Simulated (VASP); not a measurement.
# Zn2SeS (P3m1) in VASP: single point with PBE

Aim: the single point of Zn2SeS with PBE.

Everything below comes from runs of VASP 6.6.1. Logs are shortened: lines on timing, memory, paths and dates and some standing lists are left out, and cuts for length are marked.

## (1) The cell of the first run

Symmetry: P3m1, No. 156, trigonal system. Conventional cell: a = 3.903 Å, b = 3.903 Å, c = 6.411 Å, α = 90.00°, β = 90.00°, γ = 120.00°. S (site symmetry 3m) has 4 Zn at 2.33 to 2.37 Å within 3.1 Å. Se (site symmetry 3m) has 4 Zn at 2.42 to 2.46 Å within 3.2 Å. Within 3.1 Å of Zn (site symmetry 3m) lie 1 S at 2.33 Å and 3 Se at 2.42 Å. Within 3.1 Å of Zn (site symmetry 3m) lie 3 S at 2.37 Å and 1 Se at 2.46 Å.

## (2) Single point, PBE

Contents of INCAR:

```
ALGO = Normal ; EDIFF = 1E-6
ENCUT = 500 ; GGA = PE
GGA_COMPAT = False ; ISIF = 2
ISMEAR = 0 ; LASPH = True
LCHARG = False ; LREAL = False
LWAVE = False ; NBANDS = 26
NELM = 120 ; PREC = Accurate
SIGMA = 0.01
```

Contents of KPOINTS:

```
k-points
0
Gamma
  6 6 2
```

Contents of POSCAR:

```
Zn2SeS
1.0
    3.9030168650      0.0000000000      0.0000000000
   -1.9515084325      3.3801117565      0.0000000000
    0.0000000000      0.0000000000      6.4109016921
S Se Zn
1 1 2
Direct
    0.6666666667      0.3333333333      0.0009316475
    0.3333333333      0.6666666667      0.4978310176
    0.6666666667      0.3333333333      0.6368359448
    0.3333333333      0.6666666667      0.1144013901
```

Potentials or basis: VASP PAW PBE potentials, release 64 (S, Se, Zn).

Started as:

```bash
$ cat potpaw_PBE.64/S/POTCAR potpaw_PBE.64/Se/POTCAR potpaw_PBE.64/Zn/POTCAR > POTCAR
$ mpirun -np 1 vasp_std > vasp.out
```

OUTCAR:

```text
EDIFF = 1E-6
   ENCUT = 500
   GGA = PE
   ISIF = 2
   ISMEAR = 0
   LASPH = True
   LREAL = False
   NELM = 120
   PREC = Accurate

 ion  position               nearest neighbor table
   1  0.667  0.333  0.001-   3 2.33   4 2.37   4 2.37   4 2.37
   2  0.333  0.667  0.498-   3 2.42   3 2.42   3 2.42   4 2.46
   3  0.667  0.333  0.637-   1 2.33   2 2.42   2 2.42   2 2.42
   4  0.333  0.667  0.114-   1 2.37   1 2.37   1 2.37   2 2.46

  LATTYP: Found a hexagonal cell.
 ALAT       =     3.9030168650
 C/A-ratio  =     1.6425503435

  Lattice vectors:

 A1 = (   3.9030168650,   0.0000000000,   0.0000000000)
 A2 = (  -1.9515084325,   3.3801117565,   0.0000000000)
 A3 = (   0.0000000000,   0.0000000000,   6.4109016921)

Analysis of symmetry for initial positions (statically):
=====================================================================
 Subroutine PRICEL returns:
 Original cell was already a primitive cell.

 Routine SETGRP: Setting up the symmetry group for a
 hexagonal supercell.

 Subroutine GETGRP returns: Found  6 space group operations
 (whereof  6 operations were pure point group operations)
 out of a pool of 24 trial point group operations.

The static configuration has the point symmetry C_3v.

Analysis of symmetry for dynamics (positions and initial velocities):
=====================================================================
 Subroutine PRICEL returns:
 Original cell was already a primitive cell.

 Routine SETGRP: Setting up the symmetry group for a
 hexagonal supercell.

 Subroutine GETGRP returns: Found  6 space group operations
 (whereof  6 operations were pure point group operations)
 out of a pool of 24 trial point group operations.

The dynamic configuration has the point symmetry C_3v.

 Subroutine INISYM returns: Found  6 space group operations
 (whereof  6 operations are pure point group operations),
 and found     1 'primitive' translations

----------------------------------------------------------------------------------------

                                     Primitive cell

  volume of cell :      84.5767

  direct lattice vectors                    reciprocal lattice vectors
     3.903016865  0.000000000  0.000000000     0.256212062  0.147924103  0.000000000
    -1.951508433  3.380111756  0.000000000     0.000000000  0.295848206  0.000000000
     0.000000000  0.000000000  6.410901692     0.000000000  0.000000000  0.155984298

  length of vectors
     3.903016865  3.903016865  6.410901692     0.295848206  0.295848206  0.155984298

  position of ions in fractional coordinates (direct lattice)
     0.666666667  0.333333333  0.000931648
     0.333333333  0.666666667  0.497831018
     0.666666667  0.333333333  0.636835945
     0.333333333  0.666666667  0.114401390

  ion indices of the primitive-cell ions
   primitive index   ion index
                 1           1
                 2           2
                 3           3
                 4           4

----------------------------------------------------------------------------------------

 KPOINTS: k-points

Automatic generation of k-mesh.
 Grid dimensions read from file:
 generate k-points for:    6    6    2

 Generating k-lattice:

  Cartesian coordinates                     Fractional coordinates (reciprocal lattice)
     0.042702010  0.024654017  0.000000000     0.166666667  0.000000000  0.000000000
     0.000000000  0.049308034  0.000000000     0.000000000  0.166666667  0.000000000
     0.000000000  0.000000000  0.077992149     0.000000000  0.000000000  0.500000000

  Length of vectors
     0.049308034  0.049308034  0.077992149

  Shift w.r.t. Gamma in fractional coordinates (k-lattice)
     0.000000000  0.000000000  0.000000000

 Subroutine IBZKPT returns following result:
 ===========================================

 Found     14 irreducible k-points:

 Following reciprocal coordinates:
            Coordinates               Weight
  0.000000  0.000000  0.000000      1.000000
  0.166667 -0.000000  0.000000      6.000000
  0.333333 -0.000000  0.000000      6.000000
  0.500000 -0.000000  0.000000      3.000000
  0.166667  0.166667  0.000000      6.000000
  0.333333  0.166667  0.000000     12.000000
  0.333333  0.333333  0.000000      2.000000
  0.000000  0.000000  0.500000      1.000000
  0.166667 -0.000000  0.500000      6.000000
  0.333333 -0.000000  0.500000      6.000000
  0.500000 -0.000000  0.500000      3.000000
  0.166667  0.166667  0.500000      6.000000
  0.333333  0.166667  0.500000     12.000000
  0.333333  0.333333  0.500000      2.000000
   k-points           NKPTS =     14   k-points in BZ     NKDIM =     14   number of bands    NBANDS=     26
   number of dos      NEDOS =    301   number of ions     NIONS =      4
   total plane-waves  NPLWV =  37632
   dimension x,y,z NGX =    28 NGY =   28 NGZ =   48
   dimension x,y,z NGXF=    56 NGYF=   56 NGZF=   96
   ions per type =               1   1   2
   NGX,Y,Z   is equivalent  to a cutoff of  11.93, 11.93, 12.45 a.u.
   NGXF,Y,Z  is equivalent  to a cutoff of  23.85, 23.85, 24.89 a.u.
 SYSTEM =  unknown system
   PREC   = accura    normal or accurate (medium, high low for compatibility)
   ISTART =      0    job   : 0-new  1-cont  2-samecut
   ICHARG =      2    charge: 1-file 2-atom 10-const
   ISPIN  =      1    spin polarized calculation?
   LNONCOLLINEAR =      F non collinear calculations
   LSORBIT =      F    spin-orbit coupling
   LASPH  =      T    aspherical Exc in radial PAW
   ENCUT  =  500.0 eV  36.75 Ry    6.06 a.u.   7.12  7.12 11.69*2*pi/ulx,y,z
   NELM   =    120;   NELMIN=  2; NELMDL= -5     # of ELM steps
   EDIFF  = 0.1E-05   stopping-criterion for ELM
   LREAL  =      F    real-space projection
   EDIFFG = 0.1E-04   stopping-criterion for IOM
   NSW    =      0    number of steps for IOM
   IBRION =     -1    ionic relax: 0-MD 1-quasi-New 2-CG
   NFREE  =      0    steps in history (QN), initial steepest desc. (CG)
   ISIF   =      2    stress and relaxation
   ISYM   =      2    0-nonsym 1-usesym 2-fastsym
   POTIM  = 0.5000    time-step for ionic-motion
   TEBEG  =    0.0;   TEEND  =   0.0 temperature during run
   PSTRESS=    0.0 pullay stress
   NELECT =      36.0000    total number of electrons
   NUPDOWN=      -1.0000    fix difference up-down
   EMIN   =  10.00;   EMAX   =-10.00  energy-range for DOS
   EFERMI =   0.00;   METHOD = LEGACY
   ISMEAR =     0;   SIGMA  =   0.01  broadening in eV -4-tet -1-fermi 0-gaus
   EFERMI_NEDOS =   21; number of points for ismear=-14 and -15
   IALGO  =     38    algorithm
   IMIX   =      4    mixing-type and parameters
     AMIX     =   0.40;   BMIX     =  1.00
     AMIX_MAG =   1.60;   BMIX_MAG =  1.00
  volume/ion in A,a.u.               =      21.14       142.69
  Fermi-wavevector in a.u.,A,eV,Ry     =   1.231475  2.327150 20.633640  1.516530
  Thomas-Fermi vector in A             =   2.366283
   LORBIT       =      0    0 simple, 1 ext, 2 COOP (PROOUT), +10 PAW based schemes
   GGA     = PE    functional components
   LHFCALC =     F    Hartree Fock is set to
   AEXX    =    0.0000 exact exchange contribution
   IVDW    =     0    specifies the selected vdW correction
   LEPSILON=     F    determine dielectric tensor
   LRPA    =     F    only Hartree local field effects (RPA)
 non-spin polarized calculation
 Gauss-broadening in eV      SIGMA  =   0.01
  energy-cutoff  :      500.00
  volume of cell :       84.58
 maximum number of plane-waves:      2178
   NGX = 15   NGY = 15   NGZ = 23

 number of electron      36.0000032 magnetization

 Free energy of the ion-electron system (eV)
  ---------------------------------------------------
  ext. energy  EPLUGINS =         0.00000000
  ---------------------------------------------------
  free energy    TOTEN  =       -12.79453537 eV

  energy without entropy =      -12.79453537  energy(sigma->0) =      -12.79453537

 E-fermi :   2.1792     XC(G=0):  -9.4831

 val. band max:        2.0617224541   @ k =   0.0000   0.0000   0.0000
 cond. band min:       3.5891916200   @ k =   0.0000   0.0000   0.0000
 fundamental gap:      1.5274691659
 Fermi energy:         2.1792267307

 k-point     1 :       0.0000    0.0000    0.0000
  band No.  band energies     occupation
      1     -11.3476      2.00000
      2     -10.4830      2.00000
      3      -4.6238      2.00000
      4      -4.6238      2.00000
      5      -4.5826      2.00000
      6      -4.4267      2.00000
[... 18 lines left out ...]
     25       9.3204      0.00000
     26      11.0915      0.00000

 k-point     2 :       0.1667   -0.0000    0.0000
  band No.  band energies     occupation
      1     -11.1776      2.00000
      2     -10.3897      2.00000
      3      -4.6223      2.00000
      4      -4.5856      2.00000
      5      -4.5481      2.00000
      6      -4.4179      2.00000
[... 18 lines left out ...]
     25       9.9943      0.00000
     26      10.0990      0.00000

 k-point     3 :       0.3333   -0.0000    0.0000
  band No.  band energies     occupation
      1     -10.7726      2.00000
      2     -10.2212      2.00000
      3      -4.5910      2.00000
      4      -4.5205      2.00000
      5      -4.4715      2.00000
      6      -4.3540      2.00000
[... 18 lines left out ...]
     25      10.3421      0.00000
     26      11.4797      0.00000

 k-point     4 :       0.5000   -0.0000    0.0000
  band No.  band energies     occupation
      1     -10.4988      2.00000
      2     -10.1799      2.00000
      3      -4.5682      2.00000
      4      -4.4975      2.00000
      5      -4.3573      2.00000
      6      -4.3397      2.00000
[... 18 lines left out ...]
     25      10.7273      0.00000
     26      12.8453      0.00000
[... 206 lines left out ...]
      1     -10.6239      2.00000
      2     -10.5462      2.00000
      3      -4.5722      2.00000
      4      -4.5633      2.00000
      5      -4.4979      2.00000
      6      -4.4642      2.00000
[... 18 lines left out ...]
     25       9.9079      0.00000
     26      10.1025      0.00000

 k-point    13 :       0.3333    0.1667    0.5000
  band No.  band energies     occupation
      1     -10.3904      2.00000
      2     -10.2814      2.00000
      3      -4.5542      2.00000
      4      -4.4712      2.00000
      5      -4.4585      2.00000
      6      -4.3729      2.00000
[... 18 lines left out ...]
     25      10.4410      0.00000
     26      11.1066      0.00000

 k-point    14 :       0.3333    0.3333    0.5000
  band No.  band energies     occupation
      1     -10.3107      2.00000
      2     -10.1900      2.00000
      3      -4.4791      2.00000
      4      -4.4780      2.00000
      5      -4.4450      2.00000
      6      -4.3590      2.00000
[... 18 lines left out ...]
     25      11.2207      0.00000
     26      11.4327      0.00000

------------------------ aborting loop because EDIFF is reached ----------------------------------------

  FORCE on cell =-STRESS in cart. coord.  units (eV):
  Direction    XX          YY          ZZ          XY          YZ          ZX
  --------------------------------------------------------------------------------------
  -------------------------------------------------------------------------------------
  Total        1.2314164      1.2314164      1.2352247     -0.0000000      0.0000000      0.0000000
  in kB       23.3273233     23.3273233     23.3994668     -0.0000000      0.0000000      0.0000000
  external PRESSURE =      23.3513711 kB  Pullay stress =       0.0000000 kB

 VOLUME and BASIS-vectors are now :
 -----------------------------------------------------------------------------
  energy-cutoff  :      500.00
  volume of cell :       84.58
      direct lattice vectors                 reciprocal lattice vectors
     3.903016865  0.000000000  0.000000000     0.256212062  0.147924103  0.000000000
    -1.951508433  3.380111756  0.000000000     0.000000000  0.295848206  0.000000000
     0.000000000  0.000000000  6.410901692     0.000000000  0.000000000  0.155984298

 POSITION                                       TOTAL-FORCE (eV/Angst)
 -----------------------------------------------------------------------------------
      1.95151      1.12670      0.00597         0.000000     -0.000000      0.023407
     -0.00000      2.25341      3.19155         0.000000     -0.000000     -0.036838
      1.95151      1.12670      4.08269        -0.000000     -0.000000      0.029474
     -0.00000      2.25341      0.73342         0.000000      0.000000     -0.016042
 -----------------------------------------------------------------------------------
    total drift:                               -0.000002      0.000001     -0.000773

  FREE ENERGIE OF THE ION-ELECTRON SYSTEM (eV)
  ---------------------------------------------------
  free  energy   TOTEN  =       -12.7945353658 eV

  energy  without entropy=      -12.7945353658  energy(sigma->0) =      -12.79453537
```

It took 43 s on 1 thread of Intel Xeon 8481C, shared host; peak memory 0.19 GiB.

Results:

| Quantity | Value |
| --- | --- |
| Free energy | -12.7945 eV |
| Pressure | 2.3 GPa |
| Largest force | 0.037 eV/Å |
| Band gap on the k mesh | 1.53 eV |

Forces in eV/Å, atoms in the order of the input:
```
S    0.000  0.000  0.023
Se   0.000  0.000 -0.037
Zn   0.000  0.000  0.029
Zn   0.000  0.000 -0.016
```

Caveat: the k points lie up to 0.49 Å⁻¹ apart.
